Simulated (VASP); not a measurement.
GW runs with VASP on SrSe (rock salt), on PBE orbitals with a Kohn-Sham gap of 2.19 eV on the mesh.

```cif
data_SeSr
_chemical_formula_sum 'Sr1 Se1'
_space_group_name_H-M_alt 'P 1'
_space_group_IT_number 1
_cell_length_a 4.41235
_cell_length_b 4.41235
_cell_length_c 4.41235
_cell_angle_alpha 60.000
_cell_angle_beta 60.000
_cell_angle_gamma 60.000
loop_
_space_group_symop_operation_xyz
  'x, y, z'
loop_
_atom_site_label
_atom_site_type_symbol
_atom_site_fract_x
_atom_site_fract_y
_atom_site_fract_z
_atom_site_occupancy
Sr1 Sr 0.00000 0.00000 0.00000 1
Se1 Se 0.50000 0.50000 0.50000 1
```

Run with PREC = Normal, 500 eV cut-off, 4×4×4 Γ-centred mesh, Gaussian smearing of 0.010 eV, potentials Sr_sv_GW Se_GW.

The mesh is coarse and the basis finite, so the quasiparticle values are not converged.

| run | level | NBANDS | ENCUTGW (eV) | QP gap (eV) | smallest direct QP gap (eV) |
|---|---|---|---|---|---|
| run 1 | G0W0@PBE, 1 step(s) | 64 | 150 | 3.37 | 4.02 |
| run 2 | G0W0@PBE, 1 step(s) | 160 | 200 | 3.52 | 4.16 |
| run 3 | evGW0@PBE, 4 step(s) | 160 | 200 | (withheld) | (withheld) |

Q: What belongs in the gaps?

A: 
- run 3, QP gap (eV): 3.80
- run 3, smallest direct QP gap (eV): 4.45

Left out are failed runs and those that VASP or the mesh makes unfit.

The compound is SrSe in the rock salt structure. The cell was not relaxed at this level.
